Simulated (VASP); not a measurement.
Computed with PBE GGA, VASP's PBE PAW potentials (set 64) (plane waves; VASP).

A VASP calculation is set up with these files.

**KPOINTS**
```
Automatic mesh
0
Gamma
6 6 1
0 0 0
```

**POSCAR**
```
Co16Si
4.9845330
  0.9999999770   0.0000000000   0.0000000000
  0.4999999885   0.8660254781   0.0000000000
  0.0000000000   0.0000000000   3.9921458579
Co Si
16 1
Cart
  0.9999994770   0.2885564625   1.3970393432
  0.4999994885   0.2886748707   1.3954464374
  1.2501020158   0.7217468139   1.3970393432
  0.7498969383   0.7217468139   1.3970393432
  0.0000000000   0.0000000000   1.7866649108
  0.9999999770   0.8655329308   1.7890930445
  1.2495734129   0.4332590127   1.7890930445
  0.7504265412   0.4332590127   1.7890930445
  0.9999994771   0.2866219794   2.2126454141
  0.4999994885   0.2886748707   2.2116160277
  1.2517773272   0.7227140555   2.2126454141
  0.7482216270   0.7227140555   2.2126454141
  0.0000000000   0.0000000000   2.5863815031
  0.4999999885   0.0013676357   2.6081026050
  0.2511844014   0.4323289212   2.6081026050
  0.7488155756   0.4323289212   2.6081026050
  0.0000000000   0.0000000000   3.0092073601
```

**INCAR**
```
# general
SYSTEM  = Co16Si
PREC    = Normal
ENCUT   = 400   # plane-wave cut-off (eV)
LREAL   = F   # projection in real space or not
LASPH   = T   # aspherical one-centre terms

# electronic loop
EDIFF   = 1E-6   # SCF stop (eV)
NELM    = 100
NELMIN  = 4
ALGO    = Normal   # blocked Davidson
LMAXMIX = 4   # l cut-off of mixed one-centre charges

# smearing
ISMEAR  = 1   # Methfessel-Paxton
SIGMA   = 0.1

# functional
GGA     = PE

# spin
ISPIN   = 2   # spin-polarised
MAGMOM  = 1.8 1.8 1.8 1.8 1.8 1.8 1.8 1.8 1.8 1.8 1.8 1.8 1.8 1.8 1.8 1.8 0.0

# output
LWAVE   = F
LCHARG  = F
LORBIT  = 11
LVHAR   = T

# other
LDIPOL  = T
IDIPOL  = 3
DIPOL   = 0.5 0.5 0.5
```

POTCAR, in this order: Co Si (PBE.64 set). Program: vasp_std. Read from the step before: WAVECAR.

What VASP printed:

### OUTCAR
```
 ion  position               nearest neighbor table
   1  0.833  0.333  0.350-   5 2.42   8 2.43   7 2.43   4 2.49   3 2.49   2 2.49   2 2.49   4 2.49
                             3 2.49
   2  0.333  0.333  0.350-   7 2.43   6 2.43   8 2.43   1 2.49   1 2.49   3 2.49   4 2.49   4 2.49
                             3 2.49
   3  0.833  0.833  0.350-   5 2.42   6 2.43   7 2.43   4 2.49   1 2.49   2 2.49   2 2.49   4 2.49
                             1 2.49
   4  0.333  0.833  0.350-   5 2.42   8 2.43   6 2.43   3 2.49   1 2.49   2 2.49   2 2.49   3 2.49
                             1 2.49
   5  0.000  0.000  0.448-   4 2.42   1 2.42   3 2.42   6 2.49   6 2.49   7 2.49   8 2.49   8 2.49
                             7 2.49  12 2.56   9 2.56  11 2.56
   6  0.500  0.999  0.448-   3 2.43   4 2.43   2 2.43   7 2.49   8 2.49   5 2.49   5 2.49   7 2.50
                             8 2.50  10 2.55  11 2.56  12 2.56
   7  0.999  0.500  0.448-   3 2.43   1 2.43   2 2.43   8 2.49   6 2.49   5 2.49   5 2.49   8 2.50
                             6 2.50  10 2.55  11 2.56   9 2.56
   8  0.500  0.500  0.448-   1 2.43   4 2.43   2 2.43   7 2.49   6 2.49   5 2.49   5 2.49   7 2.50
                             6 2.50  10 2.55   9 2.56  12 2.56
   9  0.835  0.331  0.554-  13 2.35  16 2.45  15 2.45  12 2.47  11 2.47  10 2.49  10 2.49  12 2.51
                            11 2.51   8 2.56   7 2.56   5 2.56
  10  0.333  0.333  0.554-  15 2.44  14 2.44  16 2.44   9 2.49   9 2.49  12 2.49  11 2.49  11 2.49
                            12 2.49   7 2.55   6 2.55   8 2.55
  11  0.835  0.835  0.554-  13 2.35  14 2.45  15 2.45  12 2.47   9 2.47  10 2.49  10 2.49  12 2.51
                             9 2.51   6 2.56   7 2.56   5 2.56
  12  0.331  0.835  0.554-  13 2.35  16 2.45  14 2.45  11 2.47   9 2.47  10 2.49  10 2.49  11 2.51
                             9 2.51   8 2.56   6 2.56   5 2.56
...
```

File OSZICAR:
```
       N       E                     dE             d eps       ncg     rms          rms(c)
DAV:   1    -0.111770979915E+03   -0.11177E+03   -0.83300E-02  5156   0.292E+00    0.191E+00
DAV:   2    -0.118738417781E+03   -0.69674E+01   -0.92513E+00  4126   0.483E+01    0.367E+01
DAV:   3    -0.111719395858E+03    0.70190E+01   -0.76805E+00  3850   0.375E+01    0.225E+00
DAV:   4    -0.111747009429E+03   -0.27614E-01   -0.17994E-01  3756   0.497E+00    0.160E+00
DAV:   5    -0.111742031700E+03    0.49777E-02   -0.76949E-02  3066   0.375E+00    0.554E-01
DAV:   6    -0.111743286926E+03   -0.12552E-02   -0.11695E-02  3012   0.124E+00    0.586E-01
DAV:   7    -0.111742773616E+03    0.51331E-03   -0.50479E-03  3066   0.119E+00    0.364E-01
DAV:   8    -0.111742790001E+03   -0.16386E-04   -0.10863E-03  3530   0.580E-01    0.264E-01
DAV:   9    -0.111742719837E+03    0.70164E-04   -0.58563E-04  3336   0.455E-01    0.157E-01
DAV:  10    -0.111743026963E+03   -0.30713E-03   -0.25094E-04  3930   0.160E-01    0.117E-01
DAV:  11    -0.111743128364E+03   -0.10140E-03   -0.19144E-04  3268   0.239E-01    0.132E-01
DAV:  12    -0.111743028329E+03    0.10003E-03   -0.13473E-04  3482   0.187E-01    0.484E-02
DAV:  13    -0.111742971465E+03    0.56864E-04   -0.52343E-05  3878   0.931E-02    0.580E-02
DAV:  14    -0.111742944749E+03    0.26716E-04   -0.27864E-05  3202   0.942E-02    0.361E-02
DAV:  15    -0.111742926120E+03    0.18629E-04   -0.19975E-05  3264   0.471E-02    0.227E-02
DAV:  16    -0.111742921390E+03    0.47303E-05   -0.37553E-06  2564   0.282E-02    0.168E-02
DAV:  17    -0.111742918158E+03    0.32320E-05   -0.23668E-06  2010   0.192E-02    0.109E-02
DAV:  18    -0.111743009356E+03   -0.91198E-04   -0.39799E-06  2442   0.143E-02    0.799E-03
DAV:  19    -0.111743070146E+03   -0.60790E-04   -0.24142E-06  2350   0.628E-03    0.660E-03
DAV:  20    -0.111743123802E+03   -0.53656E-04   -0.62453E-06  2366   0.122E-02    0.498E-03
DAV:  21    -0.111743119847E+03    0.39553E-05   -0.16666E-06  2222   0.796E-03    0.223E-03
DAV:  22    -0.111743119303E+03    0.54359E-06   -0.28411E-07  1804   0.313E-03
   1 F= -.11174312E+03 E0= -.11174281E+03  d E =-.925176E-03  mag=    27.0747
```

File OUTCAR:
```
------------------------ aborting loop because EDIFF is reached ----------------------------------------
  FORCE on cell =-STRESS in cart. coord.  units (eV):
  Direction    XX          YY          ZZ          XY          YZ          ZX
  --------------------------------------------------------------------------------------
  Total       -6.0674141     -6.0674154     -2.4417527      0.0000000     -0.0000000      0.0000000
  in kB      -22.7040707    -22.7040757     -9.1369609      0.0000000     -0.0000000      0.0000000
  external PRESSURE =     -18.1817024 kB  Pullay stress =       0.0000000 kB
  volume of cell :      428.16
      direct lattice vectors                 reciprocal lattice vectors
     4.984532886  0.000000000  0.000000000     0.200620604 -0.115828347  0.000000000
     2.492266443  4.316732575  0.000000000     0.000000000  0.231656695  0.000000000
     0.000000000  0.000000000 19.898982769     0.000000000  0.000000000  0.050253825
 POSITION                                       TOTAL-FORCE (eV/Angst)
 -----------------------------------------------------------------------------------
      4.98453      1.43832      6.96359        -0.000000      0.029670      0.042739
      2.49226      1.43891      6.95565        -0.000000      0.000000      0.143035
      6.23117      3.59757      6.96359        -0.025695     -0.014835      0.042739
      3.73789      3.59757      6.96359         0.025695     -0.014835      0.042739
      0.00000      0.00000      8.90569        -0.000000     -0.000000      0.208680
      4.98453      4.31428      8.91779        -0.000000      0.061275      0.074544
      6.22854      2.15959      8.91779         0.053066     -0.030638      0.074544
      3.74053      2.15959      8.91779        -0.053066     -0.030638      0.074544
      4.98453      1.42868     11.02900         0.000000      0.316493     -0.359826
      2.49226      1.43891     11.02387        -0.000000      0.000000     -0.070538
      6.23953      3.60239     11.02900        -0.274091     -0.158247     -0.359826
      3.72954      3.60239     11.02900         0.274091     -0.158247     -0.359826
      0.00000      0.00000     12.89190        -0.000000      0.000000      0.197022
      2.49227      0.00682     13.00017        -0.000000     -0.069920      0.197239
      1.25204      2.15496     13.00017        -0.060553      0.034960      0.197239
      3.73250      2.15496     13.00017         0.060553      0.034960      0.197239
      0.00000      0.00000     14.99949        -0.000000     -0.000000     -0.342285
 -----------------------------------------------------------------------------------
    total drift:                               -0.000489     -0.000282      0.015394
  FREE ENERGIE OF THE ION-ELECTRON SYSTEM (eV)
  ---------------------------------------------------
  free  energy   TOTEN  =      -111.7431193031 eV

  energy  without entropy=     -111.7421941275  energy(sigma->0) =     -111.74281091

 total charge

# of ion       s       p       d       tot
------------------------------------------
    1        0.490   0.416   7.231   8.138
    2        0.489   0.410   7.231   8.130
    3        0.490   0.416   7.231   8.138
    4        0.490   0.416   7.231   8.138
    5        0.488   0.522   7.249   8.259
    6        0.487   0.519   7.249   8.254
    7        0.487   0.519   7.249   8.254
    8        0.487   0.519   7.249   8.254
    9        0.491   0.519   7.260   8.270
   10        0.485   0.514   7.241   8.241
   11        0.491   0.519   7.260   8.270
   12        0.491   0.519   7.260   8.270
   13        0.546   0.595   7.360   8.500
   14        0.470   0.428   7.219   8.118
   15        0.470   0.428   7.219   8.118
   16        0.470   0.428   7.219   8.118
   17        0.914   0.634   0.000   1.548
--------------------------------------------------
tot          8.736   8.324 115.960 133.021

 magnetization (x)

# of ion       s       p       d       tot
------------------------------------------
    1       -0.007  -0.031   1.830   1.792
    2       -0.005  -0.028   1.826   1.793
    3       -0.007  -0.031   1.830   1.792
    4       -0.007  -0.031   1.830   1.792
    5       -0.012  -0.046   1.802   1.745
    6       -0.012  -0.046   1.793   1.735
    7       -0.012  -0.046   1.793   1.735
    8       -0.012  -0.046   1.793   1.735
    9       -0.010  -0.046   1.732   1.675
   10       -0.010  -0.047   1.823   1.766
   11       -0.010  -0.046   1.732   1.675
   12       -0.010  -0.046   1.732   1.675
   13       -0.007  -0.052   1.192   1.134
   14       -0.003  -0.027   1.829   1.799
   15       -0.003  -0.027   1.829   1.799
   16       -0.003  -0.027   1.829   1.799
   17        0.000  -0.082   0.000  -0.081
--------------------------------------------------
tot         -0.129  -0.704  28.193  27.360
```
(Selected blocks of OUTCAR.)

This is a single-point run: the electronic loop converged and the atoms were held fixed. The geometry is not relaxed, with forces of up to 0.48 eV/Å left on the atoms.

The cell is a thin slab with vacuum, built from Co (hcp): (001) face, Si adsorbed.
